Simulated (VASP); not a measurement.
Computed with PBEsol GGA, VASP's PBE PAW potentials (set 64) (plane waves; VASP 6.6.1).

Gaps are without spin-orbit coupling.

- volume per atom: 30.54 Å^3/atom
- band gap (over mesh and band path): 5.09 eV
- smallest direct gap (over mesh and band path): 5.09 eV
- Hill bulk modulus: 18.7 GPa
- Hill shear modulus: 10.2 GPa

### Question
Which relaxed crystal gives these values?
(A) HgTe, P3_121 (152)
(B) BaLiF3, Pm-3m (221)
(C) KCl, Fm-3m (225)
(D) InSe, P6_3/mmc (194)

### Answer
C, KCl, Fm-3m (225)
